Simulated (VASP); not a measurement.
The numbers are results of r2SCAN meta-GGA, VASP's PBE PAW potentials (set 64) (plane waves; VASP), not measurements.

Input for VASP

KPOINTS:
```
kpoints
0
gamma
  6 4 1
```

### INCAR
```
! general
SYSTEM =Rb(211) slab
PREC   =Normal
ENCUT  =400
LREAL  =.FALSE.
LASPH  =.TRUE.

! electronic loop
EDIFF  =1E-5
NELM   =100
NELMIN =4
ALGO   =Normal
LMAXMIX=4
LMIXTAU=.TRUE.

! smearing
ISMEAR =1
SIGMA  =0.1

! functional
METAGGA=R2SCAN

! ions
IBRION =2
NSW    =120
ISIF   =2
EDIFFG =-0.03

! output
LWAVE  =.TRUE.
LCHARG =.FALSE.

! other
LDIPOL =.TRUE.
IDIPOL =3
DIPOL  =0.5 0.5 0.5
```

### POSCAR
```
Rb(211) slab
1
    4.9823843961     0.0000000000    -0.0000000000
    0.0000000000     8.1361992487    -0.0000000000
    0.0000000000    -0.0000000000    24.6687526497
Rb
4
Direct
  0.4990970111   0.7500000000   0.3573491859
  0.8344208384   0.2500000000   0.4521876534
  0.1655791616   0.7500000000   0.5478123466
  0.5009029889   0.2500000000   0.6426508141
```

POTCAR, in this order: Rb_sv (PBE.64 set). Program: vasp_std.

Output

File OSZICAR:
```
...
DAV:   7    -0.551029155952E+02   -0.16672E-04   -0.10228E-04   456   0.282E-02    0.248E-02
DAV:   8    -0.551031397342E+02   -0.22414E-03   -0.94325E-05   528   0.643E-02    0.227E-02
DAV:   9    -0.551037159451E+02   -0.57621E-03   -0.57836E-04   528   0.172E-01    0.179E-02
DAV:  10    -0.551036379920E+02    0.77953E-04   -0.96070E-04   528   0.308E-01    0.199E-02
DAV:  11    -0.551036713723E+02   -0.33380E-04   -0.78767E-05   456   0.692E-02    0.203E-02
DAV:  12    -0.551037516298E+02   -0.80258E-04   -0.43850E-05   336   0.574E-02    0.190E-02
DAV:  13    -0.551037710728E+02   -0.19443E-04   -0.10533E-04   432   0.727E-02    0.174E-02
DAV:  14    -0.551038148753E+02   -0.43803E-04   -0.35546E-05   336   0.524E-02    0.163E-02
DAV:  15    -0.551037980255E+02    0.16850E-04   -0.27832E-05   348   0.370E-02    0.143E-02
DAV:  16    -0.551038197872E+02   -0.21762E-04   -0.29654E-05   390   0.399E-02    0.123E-02
DAV:  17    -0.551038156399E+02    0.41473E-05   -0.23044E-06   402   0.109E-02
   5 F= -.55103816E+02 E0= -.55101466E+02  d E =0.448380E-01
       N       E                     dE             d eps       ncg     rms          rms(c)
DAV:   1    -0.550096606805E+02    0.94159E-01   -0.14189E+01   528   0.208E+01    0.550E-01
DAV:   2    -0.550770562917E+02   -0.67396E-01   -0.52345E-01   528   0.533E+00    0.251E-01
DAV:   3    -0.551111371235E+02   -0.34081E-01   -0.12379E-01   552   0.316E+00    0.147E-01
DAV:   4    -0.551085247763E+02    0.26123E-02   -0.17620E-02   534   0.105E+00    0.111E-01
DAV:   5    -0.551084375672E+02    0.87209E-04   -0.85412E-03   540   0.981E-01    0.708E-02
DAV:   6    -0.551088348250E+02   -0.39726E-03   -0.13232E-02   528   0.779E-01    0.471E-02
DAV:   7    -0.551078470274E+02    0.98780E-03   -0.16522E-03   546   0.305E-01    0.422E-02
DAV:   8    -0.551083717752E+02   -0.52475E-03   -0.92825E-04   540   0.240E-01    0.320E-02
DAV:   9    -0.551092493024E+02   -0.87753E-03   -0.58650E-03   528   0.752E-01    0.111E-02
DAV:  10    -0.551089625558E+02    0.28675E-03   -0.59297E-04   588   0.199E-01    0.897E-03
DAV:  11    -0.551091265893E+02   -0.16403E-03   -0.25433E-04   564   0.141E-01    0.950E-03
DAV:  12    -0.551089333700E+02    0.19322E-03   -0.78706E-04   528   0.226E-01    0.565E-03
DAV:  13    -0.551092528344E+02   -0.31946E-03   -0.39951E-04   528   0.179E-01    0.287E-03
DAV:  14    -0.551091520677E+02    0.10077E-03   -0.44728E-04   528   0.210E-01    0.337E-03
DAV:  15    -0.551091512609E+02    0.80678E-06   -0.17795E-04   528   0.125E-01    0.189E-03
DAV:  16    -0.551091753507E+02   -0.24090E-04   -0.69370E-05   336   0.679E-02    0.128E-03
DAV:  17    -0.551091883936E+02   -0.13043E-04   -0.28437E-05   396   0.366E-02    0.162E-03
DAV:  18    -0.551092010052E+02   -0.12612E-04   -0.37344E-05   336   0.366E-02    0.118E-03
DAV:  19    -0.551092151706E+02   -0.14165E-04   -0.24953E-05   348   0.416E-02    0.648E-04
DAV:  20    -0.551092139359E+02    0.12347E-05   -0.14398E-05   348   0.288E-02
   6 F= -.55109214E+02 E0= -.55106824E+02  d E =0.394397E-01
       N       E                     dE             d eps       ncg     rms          rms(c)
DAV:   1    -0.549170937317E+02    0.19212E+00   -0.57691E+01   528   0.417E+01    0.116E+00
DAV:   2    -0.550183427240E+02   -0.10125E+00   -0.16921E+00   528   0.948E+00    0.526E-01
DAV:   3    -0.551123261845E+02   -0.93983E-01   -0.30305E-01   724   0.427E+00    0.319E-01
DAV:   4    -0.551233455489E+02   -0.11019E-01   -0.64906E-02   540   0.203E+00    0.232E-01
DAV:   5    -0.551227316637E+02    0.61389E-03   -0.42799E-03   662   0.546E-01    0.210E-01
DAV:   6    -0.551234238416E+02   -0.69218E-03   -0.12677E-02   534   0.780E-01    0.131E-01
DAV:   7    -0.551215226380E+02    0.19012E-02   -0.17489E-02   528   0.149E+00    0.746E-02
DAV:   8    -0.551198270551E+02    0.16956E-02   -0.68492E-03   528   0.670E-01    0.459E-02
DAV:   9    -0.551185151118E+02    0.13119E-02   -0.16600E-03   588   0.327E-01    0.349E-02
DAV:  10    -0.551194179353E+02   -0.90282E-03   -0.14369E-03   528   0.337E-01    0.237E-02
DAV:  11    -0.551184611593E+02    0.95678E-03   -0.30391E-03   528   0.543E-01    0.110E-02
DAV:  12    -0.551187660919E+02   -0.30493E-03   -0.20186E-03   528   0.426E-01    0.711E-03
DAV:  13    -0.551180217888E+02    0.74430E-03   -0.89743E-04   552   0.288E-01    0.389E-03
DAV:  14    -0.551183279384E+02   -0.30615E-03   -0.80457E-04   540   0.243E-01    0.544E-03
DAV:  15    -0.551183442973E+02   -0.16359E-04   -0.40653E-04   528   0.164E-01    0.332E-03
DAV:  16    -0.551183650875E+02   -0.20790E-04   -0.47017E-05   408   0.477E-02    0.219E-03
DAV:  17    -0.551184272099E+02   -0.62122E-04   -0.50313E-05   348   0.429E-02    0.161E-03
DAV:  18    -0.551184511141E+02   -0.23904E-04   -0.48235E-05   378   0.499E-02    0.138E-03
DAV:  19    -0.551184822869E+02   -0.31173E-04   -0.21278E-05   342   0.445E-02    0.911E-04
DAV:  20    -0.551185015531E+02   -0.19266E-04   -0.45176E-05   336   0.503E-02    0.145E-03
DAV:  21    -0.551185194707E+02   -0.17918E-04   -0.30868E-05   336   0.463E-02    0.123E-03
DAV:  22    -0.551185149875E+02    0.44832E-05   -0.36088E-05   336   0.472E-02
   7 F= -.55118515E+02 E0= -.55116065E+02  d E =0.301387E-01
       N       E                     dE             d eps       ncg     rms          rms(c)
DAV:   1    -0.545397812881E+02    0.57874E+00   -0.23506E+02   528   0.838E+01    0.264E+00
DAV:   2    -0.550165323777E+02   -0.47675E+00   -0.72259E+00   534   0.184E+01    0.115E+00
DAV:   3    -0.550803074382E+02   -0.63775E-01   -0.76109E-01   834   0.570E+00    0.773E-01
DAV:   4    -0.551173392243E+02   -0.37032E-01   -0.21121E-01   558   0.335E+00    0.562E-01
DAV:   5    -0.551269068009E+02   -0.95676E-02   -0.21142E-02   600   0.132E+00    0.476E-01
DAV:   6    -0.551486857292E+02   -0.21779E-01   -0.41433E-02   552   0.147E+00    0.238E-01
DAV:   7    -0.551512730379E+02   -0.25873E-02   -0.42548E-02   528   0.214E+00    0.126E-01
DAV:   8    -0.551477922542E+02    0.34808E-02   -0.62747E-03   540   0.682E-01    0.106E-01
DAV:   9    -0.551388485096E+02    0.89437E-02   -0.91062E-03   528   0.747E-01    0.590E-02
DAV:  10    -0.551397833799E+02   -0.93487E-03   -0.14978E-02   528   0.111E+00    0.416E-02
DAV:  11    -0.551391123946E+02    0.67099E-03   -0.52385E-04   672   0.951E-02    0.456E-02
DAV:  12    -0.551401770256E+02   -0.10646E-02   -0.31970E-04   528   0.134E-01    0.496E-02
DAV:  13    -0.551292631221E+02    0.10914E-01   -0.98038E-03   528   0.707E-01    0.277E-02
DAV:  14    -0.551302253522E+02   -0.96223E-03   -0.11002E-03   528   0.207E-01    0.269E-02
DAV:  15    -0.551295376367E+02    0.68772E-03   -0.19950E-03   540   0.315E-01    0.403E-02
DAV:  16    -0.551297667089E+02   -0.22907E-03   -0.83350E-04   528   0.231E-01    0.364E-02
DAV:  17    -0.551297662759E+02    0.43295E-06   -0.53151E-04   552   0.166E-01    0.381E-02
DAV:  18    -0.551298576388E+02   -0.91363E-04   -0.20713E-04   552   0.104E-01    0.332E-02
DAV:  19    -0.551299336105E+02   -0.75972E-04   -0.38312E-04   528   0.116E-01    0.200E-02
DAV:  20    -0.551298326072E+02    0.10100E-03   -0.75044E-05   480   0.618E-02    0.140E-02
DAV:  21    -0.551294775605E+02    0.35505E-03   -0.25333E-04   528   0.913E-02    0.445E-03
DAV:  22    -0.551290175802E+02    0.45998E-03   -0.14236E-04   458   0.725E-02    0.633E-03
DAV:  23    -0.551291831094E+02   -0.16553E-03   -0.44018E-05   336   0.360E-02    0.637E-03
DAV:  24    -0.551295168889E+02   -0.33378E-03   -0.64185E-05   336   0.488E-02    0.510E-03
DAV:  25    -0.551295978669E+02   -0.80978E-04   -0.18074E-05   336   0.316E-02    0.555E-03
DAV:  26    -0.551297869178E+02   -0.18905E-03   -0.52720E-05   342   0.527E-02    0.376E-03
DAV:  27    -0.551299282383E+02   -0.14132E-03   -0.59786E-05   342   0.593E-02    0.310E-03
DAV:  28    -0.551300043638E+02   -0.76125E-04   -0.31253E-05   384   0.389E-02    0.182E-03
DAV:  29    -0.551300152522E+02   -0.10888E-04   -0.22106E-06   450   0.103E-02    0.169E-03
DAV:  30    -0.551300224167E+02   -0.71645E-05   -0.66826E-07   330   0.652E-03
   8 F= -.55130022E+02 E0= -.55127547E+02  d E =0.186312E-01
```

### OUTCAR
```
------------------------ aborting loop because EDIFF is reached ----------------------------------------
  FORCE on cell =-STRESS in cart. coord.  units (eV):
  Direction    XX          YY          ZZ          XY          YZ          ZX
  --------------------------------------------------------------------------------------
  Total       -0.2863650      0.0843006     -0.1941121      0.0000000      0.0000000      0.0006425
  in kB       -0.4588011      0.1350627     -0.3109978      0.0000000      0.0000000      0.0010294
  external PRESSURE =      -0.2115787 kB  Pullay stress =       0.0000000 kB
  volume of cell :     1000.01
      direct lattice vectors                 reciprocal lattice vectors
     4.982384396  0.000000000  0.000000000     0.200707115  0.000000000  0.000000000
     0.000000000  8.136199249  0.000000000     0.000000000  0.122907511  0.000000000
     0.000000000  0.000000000 24.668752650     0.000000000  0.000000000  0.040537112
 POSITION                                       TOTAL-FORCE (eV/Angst)
 -----------------------------------------------------------------------------------
      2.26781      6.10215      9.01594        -0.007444      0.000000      0.021680
      4.42836      2.03405     10.93476         0.017201      0.000000      0.019789
      0.55403      6.10215     13.73399        -0.017201      0.000000     -0.019789
      2.71458      2.03405     15.65282         0.007444      0.000000     -0.021680
 -----------------------------------------------------------------------------------
    total drift:                                0.000000     -0.000000     -0.000000
  FREE ENERGIE OF THE ION-ELECTRON SYSTEM (eV)
  ---------------------------------------------------
  free  energy   TOTEN  =       -55.1300224167 eV

  energy  without entropy=      -55.1225970572  energy(sigma->0) =      -55.12754730

 reached required accuracy - stopping structural energy minimisation
```
(Selected blocks of OUTCAR.)

**CONTCAR**
```
Rb(211) slab
   1.00000000000000
     4.9823843960999996    0.0000000000000000    0.0000000000000000
     0.0000000000000000    8.1361992487000006    0.0000000000000000
     0.0000000000000000    0.0000000000000000   24.6687526497000000
  Rb
     4
Direct
     0.4551650440728345    0.7500000000000000    0.3654800138968608
     0.8888025954456692    0.2500000000000000    0.4432636803047753
     0.1111974045543308    0.7500000000000000    0.5567363196952249
     0.5448349559271655    0.2500000000000000    0.6345199861031391
```

The cell is a thin slab with vacuum, built from Rb (bcc): (211) face. The first ionic step, not shown, did not reach electronic self-consistency within NELM = 100 and its energy came out too low. OSZICAR's d E is counted from that step, so it is positive although the energy falls over the steps shown. The energy was still falling when the force criterion stopped the relaxation.
